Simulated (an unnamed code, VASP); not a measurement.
**Cross-check of WS2 between VASP and the unnamed code**

One calculation is typed for both programs; each brings its own data sets. How far apart do they land? The cell is taken from a series of runs on this material, whose earlier steps may have relaxed, scaled, displaced or heated it; both programs get it as it stands.

Main program and level: unnamed code; plane waves, with VASP 6.6.1 beside it; PBEsol.

### 1. The structure

The cell holds 3 atoms: 1 W and 2 S. Its edges and angles: a = 3.081 Å, b = 3.129 Å, c = 29.504 Å, α = 90.0°, β = 90.0°, γ = 119.5°. Vacuum lies along c.

Coordinates:

```xyz
3
Lattice="3.0815 0.0000 0.0000 -1.5407 2.7231 0.0000 0.0000 0.0000 29.5040" Properties=species:S:1:pos:R:3
W     0.0000    0.0000   10.0000
S     0.0000    1.8013   11.6097
S     1.5407    0.9218    8.3903
```

### 2. VASP: zone-centre phonons, PBEsol, pair 1

Second derivatives magnify differences that forces hide, and they need a tight electronic threshold.

Lines of VASP's logs that name or quote its potential files are left out.

The input, INCAR:

```
SYSTEM = WS2
PREC = Accurate
ENCUT = 600
EDIFF = 1E-08
NELM = 120
ISMEAR = 1
SIGMA = 0.2
LREAL = .FALSE.
ALGO = Normal
GGA = PS
NBANDS = 15
LASPH = .TRUE.
LORBIT = 11
LWAVE = .FALSE.
LCHARG = .FALSE.
ISIF = 2
IBRION = 8
GGA_COMPAT = .FALSE.
NELMDL = -8
KPAR = 2
```

The input, POSCAR:

```
WS2
1.0
    3.0814544926      0.0000000000      0.0000000000
   -1.5407272463      2.7230794605      0.0000000000
    0.0000000000      0.0000000000     29.5040000000
W S
1 2
Direct
    0.0000000000      0.0000000000      0.3389370933
    0.3307390083      0.6614780166      0.3934948049
    0.6692609917      0.3385219834      0.2843793817
```

The input, KPOINTS:

```
Automatic mesh
0
Gamma
15 15 1
0 0 0
```

Potentials, in the order of the species: W and S (PBE family, release 64).

Run with:

```bash
$ mpirun -np 2 vasp_std
```

Numbers of over 12 decimals in the logs are rounded to 6 here.

What it wrote:

```text
[banner, memory and clock lines left out]
running    2 mpi-ranks, on    1 nodes
 distrk:  each k-point on    1 cores,    2 groups
 distr:  one band on    1 cores,    1 groups

 POSCAR found type information on POSCAR W S
 POSCAR found :  2 types and       3 ions
|                                                                             |
|               ----> ADVICE to this user running VASP <----                  |
|                                                                             |
|     You enforced a specific xc type in the INCAR file but a different       |
|     [... a line on the potential file left out ...]
|     I HOPE YOU KNOW WHAT YOU ARE DOING!                                     |
|                                                                             |

 LDA part: xc-table for (Slater+PW92), standard interpolation
 POSCAR, INCAR and KPOINTS ok, starting setup
 FFT: planning ... GRIDC
 FFT: planning ... GRID_SOFT
 FFT: planning ... GRID
 WAVECAR not read
 entering main loop
       N       E                     dE             d eps       ncg     rms          rms(c)
DAV:   1     0.145233796594E+03    0.14523E+03   -0.61776E+03  1920   0.951E+02
DAV:   2    -0.713563799845E+01   -0.15237E+03   -0.14194E+03  3337   0.171E+02
DAV:   3    -0.253857221048E+02   -0.18250E+02   -0.17972E+02  2704   0.732E+01
DAV:   4    -0.257729481045E+02   -0.38723E+00   -0.38215E+00  2586   0.132E+01
DAV:   5    -0.257828226789E+02   -0.98746E-02   -0.98705E-02  2700   0.203E+00
DAV:   6    -0.257831903146E+02   -0.36764E-03   -0.36762E-03  2666   0.395E-01
DAV:   7    -0.257832038241E+02   -0.13509E-04   -0.13509E-04  2814   0.723E-02
DAV:   8    -0.257832044780E+02   -0.65390E-06   -0.65368E-06  2683   0.154E-02    0.282E+01
DAV:   9    -0.246834058471E+02    0.10998E+01   -0.34410E+00  2971   0.137E+01    0.126E+01
DAV:  10    -0.246219470911E+02    0.61459E-01   -0.23640E+00  2460   0.116E+01    0.687E+00
DAV:  11    -0.243876529186E+02    0.23429E+00   -0.42091E-01  2446   0.557E+00    0.102E+00
DAV:  12    -0.243892620698E+02   -0.16092E-02   -0.65470E-02  2678   0.171E+00    0.427E-01
DAV:  13    -0.243868292884E+02    0.24328E-02   -0.87665E-03  2558   0.713E-01    0.193E-01
DAV:  14    -0.243867656310E+02    0.63657E-04   -0.89064E-04  2592   0.230E-01    0.736E-02
[...]
DAV:  24    -0.243869642593E+02   -0.58449E-05   -0.20783E-07  2371   0.146E-03    0.792E-04
DAV:  25    -0.243869660312E+02   -0.17719E-05   -0.31299E-08  2328   0.602E-04    0.435E-04
DAV:  26    -0.243869675570E+02   -0.15258E-05   -0.31414E-08  2100   0.664E-04    0.325E-04
DAV:  27    -0.243869677971E+02   -0.24011E-06   -0.16753E-09  2299   0.238E-04    0.234E-04
DAV:  28    -0.243869679356E+02   -0.13843E-06   -0.21976E-10  1843   0.137E-04    0.159E-04
DAV:  29    -0.243869679609E+02   -0.25331E-07    0.59998E-10  2087   0.644E-05    0.603E-05
DAV:  30    -0.243869679893E+02   -0.28360E-07    0.51400E-10  1639   0.934E-05    0.493E-05
DAV:  31    -0.243869679937E+02   -0.43942E-08    0.69330E-10  1772   0.456E-05
   1 F= -.24386968E+02 E0= -.24386474E+02  d E =-.148074E-02
 Linear response reoptimize wavefunctions to high precision
DAV:   1    -0.243869679944E+02   -0.77353E-09    0.75694E-10  1765   0.296E-05
DAV:   2    -0.243869679944E+02   -0.18190E-11    0.76543E-10  1786   0.727E-06
 Linear response DOF=           6
 Linear response progress:
  Degree of freedom:   1/  6
       N       E                     dE             d eps       ncg     rms          rms(c)
RMM:   1    -0.112615552628E+00   -0.11262E+00   -0.98250E-02  3593   0.183E+00
RMM:   2    -0.109520586380E+00    0.30950E-02   -0.35263E-03  3068   0.380E-01    0.135E-01
RMM:   3    -0.109035156111E+00    0.48543E-03   -0.31557E-04  3097   0.964E-02    0.762E-02
RMM:   4    -0.108891665996E+00    0.14349E-03   -0.29864E-04  3070   0.104E-01    0.114E-02
RMM:   5    -0.108910793156E+00   -0.19127E-04   -0.50782E-06  3430   0.150E-02    0.466E-03
RMM:   6    -0.108917383213E+00   -0.65901E-05   -0.50066E-07  3350   0.407E-03    0.124E-03
RMM:   7    -0.108919262358E+00   -0.18791E-05   -0.33561E-08  3427   0.112E-03    0.410E-04
RMM:   8    -0.108918801140E+00    0.46122E-06   -0.15050E-08  3460   0.623E-04    0.966E-05
RMM:   9    -0.108918631044E+00    0.17010E-06    0.98098E-09  3545   0.182E-04    0.515E-05
RMM:  10    -0.108918443430E+00    0.18761E-06   -0.12042E-08  3435   0.761E-05    0.696E-06
RMM:  11    -0.108918453191E+00   -0.97612E-08   -0.69944E-09  3669   0.213E-05    0.335E-06
 first order change of Fermi-energy   0.23301E-02
 force on displaced ion       1 direction 1 : -10.115   0.000   0.000
 Linear response progress:
  Degree of freedom:   2/  6
       N       E                     dE             d eps       ncg     rms          rms(c)
RMM:   1    -0.112274049810E+00   -0.11227E+00   -0.96882E-02  3638   0.182E+00
RMM:   2    -0.109376488143E+00    0.28976E-02   -0.34320E-03  3092   0.383E-01    0.134E-01
RMM:   3    -0.108949613414E+00    0.42687E-03   -0.29582E-04  3109   0.939E-02    0.759E-02
RMM:   4    -0.108842170081E+00    0.10744E-03   -0.27429E-04  3128   0.998E-02    0.113E-02
RMM:   5    -0.108855067785E+00   -0.12898E-04   -0.55126E-06  3455   0.153E-02    0.623E-03
RMM:   6    -0.108866281681E+00   -0.11214E-04   -0.82276E-07  3320   0.518E-03    0.113E-03
[...]
first order change of Fermi-energy   0.54047E-04
 force on displaced ion       1 direction 2 :   0.000  -8.888   0.407
 Linear response progress:
  Degree of freedom:   3/  6
       N       E                     dE             d eps       ncg     rms          rms(c)
RMM:   1    -0.169365895509E+00   -0.16937E+00   -0.11533E-01  4303   0.204E+00
RMM:   2    -0.157599664830E+00    0.11766E-01   -0.73216E-03  3021   0.583E-01    0.216E-01
RMM:   3    -0.156870298910E+00    0.72937E-03   -0.61019E-04  3296   0.144E-01    0.126E-01
RMM:   4    -0.156786283478E+00    0.84015E-04   -0.50620E-04  3214   0.121E-01    0.383E-02
RMM:   5    -0.156865703857E+00   -0.79420E-04   -0.37918E-05  3302   0.333E-02    0.184E-02
RMM:   6    -0.156927074178E+00   -0.61370E-04   -0.62198E-06  3367   0.138E-02    0.522E-03
RMM:   7    -0.156912330260E+00    0.14744E-04   -0.69559E-07  3312   0.527E-03    0.211E-03
RMM:   8    -0.156913538644E+00   -0.12084E-05   -0.37578E-08  3453   0.116E-03    0.715E-04
RMM:   9    -0.156912803522E+00    0.73512E-06   -0.22956E-08  3464   0.449E-04    0.204E-04
RMM:  10    -0.156912475775E+00    0.32775E-06   -0.97373E-09  3488   0.140E-04    0.999E-05
RMM:  11    -0.156912332677E+00    0.14310E-06   -0.41329E-09  3366   0.171E-04    0.253E-05
RMM:  12    -0.156912306051E+00    0.26626E-07    0.54351E-10  3587   0.680E-05    0.241E-05
RMM:  13    -0.156912348835E+00   -0.42785E-07   -0.21557E-08  3590   0.121E-04    0.269E-05
RMM:  14    -0.156912306863E+00    0.41973E-07   -0.51313E-08  3670   0.479E-05    0.740E-06
RMM:  15    -0.156912316047E+00   -0.91840E-08   -0.16309E-08  3700   0.430E-05    0.350E-06
 first order change of Fermi-energy   0.55941E-03
 force on displaced ion       1 direction 3 :  -0.000   0.406 -26.319
 Linear response progress:
  Degree of freedom:   4/  6
       N       E                     dE             d eps       ncg     rms          rms(c)
RMM:   1    -0.914133472441E-01   -0.91413E-01    0.10444E-03  8100   0.205E+00
RMM:   2    -0.906789696209E-01    0.73438E-03   -0.22319E-03  5574   0.373E-01    0.120E-01
RMM:   3    -0.909263131567E-01   -0.24734E-03   -0.14538E-04  5524   0.717E-02    0.682E-02
RMM:   4    -0.912391224987E-01   -0.31281E-03   -0.85261E-05  5654   0.489E-02    0.127E-02
RMM:   5    -0.911830202591E-01    0.56102E-04   -0.43504E-06  6057   0.122E-02    0.480E-03
RMM:   6    -0.911637893206E-01    0.19231E-04   -0.39056E-07  6039   0.354E-03    0.251E-03
RMM:   7    -0.911653404492E-01   -0.15511E-05    0.33915E-09  6185   0.777E-04    0.188E-03
RMM:   8    -0.911722807812E-01   -0.69403E-05   -0.32166E-08  5837   0.101E-03    0.431E-04
RMM:   9    -0.911720392302E-01    0.24155E-06   -0.39179E-09  6294   0.237E-04    0.227E-04
RMM:  10    -0.911714487335E-01    0.59050E-06   -0.91016E-09  6199   0.836E-05    0.600E-05
RMM:  11    -0.911714254670E-01    0.23267E-07   -0.19641E-08  6412   0.465E-05    0.693E-06
RMM:  12    -0.911714171314E-01    0.83356E-08    0.65856E-08  6499   0.280E-05    0.306E-06
 first order change of Fermi-energy  -0.12807E-02
 force on displaced ion       2 direction 1 :  -7.046   0.013   0.002
 Linear response progress:
  Degree of freedom:   5/  6
       N       E                     dE             d eps       ncg     rms          rms(c)
RMM:   1    -0.927542123051E-01   -0.92754E-01   -0.72546E-04  4561   0.206E+00
RMM:   2    -0.916757659332E-01    0.10784E-02   -0.23530E-03  3146   0.381E-01    0.124E-01
RMM:   3    -0.919229402342E-01   -0.24717E-03   -0.15817E-04  3122   0.743E-02    0.702E-02
RMM:   4    -0.922386174336E-01   -0.31568E-03   -0.91388E-05  3233   0.507E-02    0.138E-02
RMM:   5    -0.921963024832E-01    0.42315E-04   -0.55094E-06  3456   0.131E-02    0.745E-03
RMM:   6    -0.921637473568E-01    0.32555E-04   -0.13566E-06  3352   0.609E-03    0.266E-03
RMM:   7    -0.921634299400E-01    0.31742E-06   -0.56025E-08  3464   0.119E-03    0.186E-03
RMM:   8    -0.921724554384E-01   -0.90255E-05   -0.69344E-08  3254   0.116E-03    0.489E-04
RMM:   9    -0.921727689170E-01   -0.31348E-06   -0.92357E-09  3526   0.353E-04    0.189E-04
RMM:  10    -0.921726047648E-01    0.16415E-06    0.50479E-09  3569   0.764E-05    0.136E-04
RMM:  11    -0.921719864404E-01    0.61832E-06    0.10422E-08  3446   0.883E-05    0.233E-05
RMM:  12    -0.921720107067E-01   -0.24266E-07   -0.65008E-08  3652   0.312E-05    0.120E-05
RMM:  13    -0.921719795170E-01    0.31190E-07   -0.60697E-09  3525   0.227E-05    0.263E-06
RMM:  14    -0.921719644444E-01    0.15073E-07   -0.35240E-08  3485   0.172E-05    0.201E-06
RMM:  15    -0.921719653665E-01   -0.92208E-09   -0.33222E-08  3212   0.175E-05    0.132E-06
 first order change of Fermi-energy   0.27071E-01
 force on displaced ion       2 direction 2 :   0.000  -6.716   0.187
 Linear response progress:
  Degree of freedom:   6/  6
       N       E                     dE             d eps       ncg     rms          rms(c)
RMM:   1    -0.163569409352E+00   -0.16357E+00    0.22086E-02  4595   0.219E+00
RMM:   2    -0.160307236926E+00    0.32622E-02   -0.35378E-03  3103   0.448E-01    0.364E-01
RMM:   3    -0.160277006517E+00    0.30230E-04   -0.42700E-04  3274   0.125E-01    0.255E-01
RMM:   4    -0.160610213127E+00   -0.33321E-03   -0.43941E-04  3201   0.994E-02    0.662E-02
RMM:   5    -0.160470620010E+00    0.13959E-03   -0.20817E-04  3188   0.703E-02    0.248E-02
RMM:   6    -0.160450610664E+00    0.20009E-04   -0.72131E-06  3312   0.162E-02    0.569E-03
RMM:   7    -0.160445301040E+00    0.53096E-05   -0.33991E-07  3436   0.347E-03    0.362E-03
RMM:   8    -0.160447152185E+00   -0.18511E-05   -0.38837E-08  3479   0.895E-04    0.235E-03
RMM:   9    -0.160452010430E+00   -0.48582E-05   -0.63204E-08  3391   0.943E-04    0.281E-04
RMM:  10    -0.160451846542E+00    0.16389E-06   -0.24109E-08  3484   0.271E-04    0.212E-04
RMM:  11    -0.160452302714E+00   -0.45617E-06   -0.50587E-08  3516   0.232E-04    0.811E-05
RMM:  12    -0.160452689265E+00   -0.38655E-06    0.27033E-08  3507   0.873E-05    0.492E-05
RMM:  13    -0.160454051537E+00   -0.13623E-05    0.10037E-07  3709   0.221E-04    0.239E-05
RMM:  14    -0.160454199239E+00   -0.14770E-06   -0.13757E-07  3700   0.712E-05    0.201E-05
RMM:  15    -0.160454443000E+00   -0.24376E-06    0.18412E-08  3748   0.948E-05    0.167E-05
RMM:  16    -0.160454444699E+00   -0.16996E-08    0.35980E-08  3759   0.504E-05    0.760E-06
 first order change of Fermi-energy  -0.63695E+00
 force on displaced ion       2 direction 3 :   0.000   0.192 -14.973
 Linear response finished
```

Hardware: 2 MPI ranks of Intel Xeon Platinum 8488C (Sapphire Rapids), shared host.

OUTCAR, selected parts (step 2):

```text
ion  position               nearest neighbor table
   1  0.000  0.000  0.339-   3 2.41   3 2.41   2 2.41   2 2.41   3 2.42   2 2.42
   2  0.331  0.661  0.393-   1 2.41   1 2.41   1 2.42
   3  0.669  0.339  0.284-   1 2.41   1 2.41   1 2.42

  LATTYP: Found a base centered orthorhombic cell.
 ALAT       =     3.0814544926
 B/A-ratio  =     1.7673987833
 C/A-ratio  =     9.5746992438

 Subroutine GETGRP returns: Found  4 space group operations
 (whereof  2 operations were pure point group operations)

The static configuration has the point symmetry C_1h.
 The point group associated with its full space group is C_2h.

 Found     64 irreducible k-points:

   k-points           NKPTS =     64   k-points in BZ     NKDIM =     64   number of bands    NBANDS=     15

   dimension x,y,z NGX =    28 NGY =   28 NGZ =  240
   dimension x,y,z NGXF=    56 NGYF=   56 NGZF=  480

   ENCUT  =  600.0 eV  44.10 Ry    6.64 a.u.   6.15  6.25 58.93*2*pi/ulx,y,z

   NELECT =      18.0000    total number of electrons

 k-points in reciprocal lattice and weights: Automatic mesh
   0.00000000  0.00000000  0.00000000       0.004
   0.06666667  0.00000000  0.00000000       0.018
   0.13333333 -0.00000000  0.00000000       0.018
   0.20000000  0.00000000  0.00000000       0.018
   0.26666667 -0.00000000  0.00000000       0.018
   0.33333333 -0.00000000  0.00000000       0.018
   0.40000000 -0.00000000  0.00000000       0.018
   0.46666667  0.00000000  0.00000000       0.018
   0.00000000  0.06666667  0.00000000       0.009
[...]
0.00000000  0.46666667  0.00000000       0.009
   0.06666667  0.46666667  0.00000000       0.009

 average (electrostatic) potential at core
       1 -48.6296       2 -94.7365       3 -94.7366

  Total        0.9854150     -0.3391297     -0.0613335      0.0000000      0.0048813      0.0000000
  in kB        6.3772402     -2.1947213     -0.3969280      0.0000000      0.0315897      0.0000000
  external PRESSURE =       1.2618636 kB  Pullay stress =       0.0000000 kB

  energy-cutoff  :      600.00
  volume of cell :      247.57
      direct lattice vectors                 reciprocal lattice vectors
     3.081454493  0.000000000  0.000000000     0.324522073  0.183615648  0.000000000
    -1.540727246  2.723079461  0.000000000     0.000000000  0.367231296  0.000000000
     0.000000000  0.000000000 29.504000000     0.000000000  0.000000000  0.033893709

 POSITION                                       TOTAL-FORCE (eV/Angst)
 -----------------------------------------------------------------------------------
      0.00000      0.00000     10.00000         0.000000     -0.000000      0.000000
      0.00000      1.80126     11.60967         0.000000      0.001503     -0.016541
      1.54073      0.92182      8.39033         0.000000     -0.001503      0.016541
 -----------------------------------------------------------------------------------
    total drift:                                0.000000     -0.000000      0.000007

 Eigenvectors and eigenvalues of the dynamical matrix
 ----------------------------------------------------

   1 f  =   11.635787 THz    73.109806 2PiTHz  388.128077 cm-1    48.121727 meV
             X         Y         Z           dx          dy          dz
      0.000000  0.000000 10.000000    -0.000000    0.011887   -0.508301
      0.000000  1.801257 11.609671    -0.000000   -0.014312    0.608720
      1.540727  0.921822  8.390329     0.000000   -0.014312    0.608720

   2 f  =   11.310374 THz    71.065176 2PiTHz  377.273469 cm-1    46.775928 meV
             X         Y         Z           dx          dy          dz
      0.000000  0.000000 10.000000    -0.000000   -0.000000    0.000000
      0.000000  1.801257 11.609671    -0.000000   -0.015747    0.706931
      1.540727  0.921822  8.390329     0.000000    0.015747   -0.706931

   3 f  =    8.298749 THz    52.142577 2PiTHz  276.816468 cm-1    34.320852 meV
             X         Y         Z           dx          dy          dz
      0.000000  0.000000 10.000000     0.000000   -0.000000    0.000000
      0.000000  1.801257 11.609671    -0.707107   -0.000000   -0.000000
      1.540727  0.921822  8.390329     0.707107    0.000000    0.000000

   4 f  =    8.260739 THz    51.903755 2PiTHz  275.548600 cm-1    34.163657 meV
             X         Y         Z           dx          dy          dz
      0.000000  0.000000 10.000000     0.000000   -0.000000   -0.000000
      0.000000  1.801257 11.609671     0.000000   -0.706931   -0.015747
      1.540727  0.921822  8.390329    -0.000000    0.706931    0.015747

   5 f  =    7.209444 THz    45.298272 2PiTHz  240.481163 cm-1    29.815851 meV
             X         Y         Z           dx          dy          dz
      0.000000  0.000000 10.000000     0.508629   -0.000000   -0.000000
      0.000000  1.801257 11.609671    -0.608809    0.000000    0.000000
      1.540727  0.921822  8.390329    -0.608809    0.000000    0.000000

   6 f  =    6.773016 THz    42.556117 2PiTHz  225.923508 cm-1    28.010932 meV
             X         Y         Z           dx          dy          dz
      0.000000  0.000000 10.000000    -0.000000   -0.507107   -0.011951
      0.000000  1.801257 11.609671     0.000000    0.609217    0.014286
      1.540727  0.921822  8.390329     0.000000    0.609217    0.014286

   7 f/i=    0.000727 THz     0.004566 2PiTHz    0.024240 cm-1     0.003005 meV
             X         Y         Z           dx          dy          dz
      0.000000  0.000000 10.000000     0.860986   -0.000000    0.000000
      0.000000  1.801257 11.609671     0.359655   -0.000000    0.000000
      1.540727  0.921822  8.390329     0.359655   -0.000000    0.000000

   8 f/i=    0.001361 THz     0.008549 2PiTHz    0.045384 cm-1     0.005627 meV
             X         Y         Z           dx          dy          dz
      0.000000  0.000000 10.000000     0.000000   -0.017413   -0.860920
      0.000000  1.801257 11.609671     0.000000   -0.007263   -0.359449
      1.540727  0.921822  8.390329     0.000000   -0.007263   -0.359449

   9 f/i=    0.010209 THz     0.064147 2PiTHz    0.340545 cm-1     0.042222 meV
             X         Y         Z           dx          dy          dz
      0.000000  0.000000 10.000000     0.000000    0.861625   -0.017420
      0.000000  1.801257 11.609671     0.000000    0.358604   -0.007254
      1.540727  0.921822  8.390329     0.000000    0.358604   -0.007254

 ELASTIC MODULI CONTR FROM IONIC RELAXATION (kBar)
 Direction    XX          YY          ZZ          XY          YZ          ZX
 --------------------------------------------------------------------------------
 XX        -233.2346   -129.4652   -318.5198      0.0000    128.9116     -0.0000
 YY        -129.4652   -240.6928   -323.4705     -0.0000   -124.7305      0.0000
 ZZ        -318.5198   -323.4705   -562.4012      0.0000      5.5311     -0.0000
 XY           0.0000     -0.0000      0.0000    -56.1753     -0.0000    123.1855
 YZ         128.9116   -124.7305      5.5311     -0.0000   -299.4637      0.0000
 ZX          -0.0000      0.0000     -0.0000    123.1855      0.0000   -270.1305
 --------------------------------------------------------------------------------
```

This run has no spin polarisation, so a moment on W, if there is one, isn't seen.

(Continued in part 2 of 2.)

[Lines on the potential files, build, host, timing and source positions are cut from VASP's logs without a mark.]

[Logs are printed without paths, hosts, clocks, repeated set-up lines and the standing remarks that a program may print on its own settings, such as how far it seeks lower states.]

[Hosts, paths, dates, database ids (printed as entryN), source tags and the programs' standing remarks are cut or masked in the printed files.]

[VASP runs that did not converge can be left out without a line of their own.]
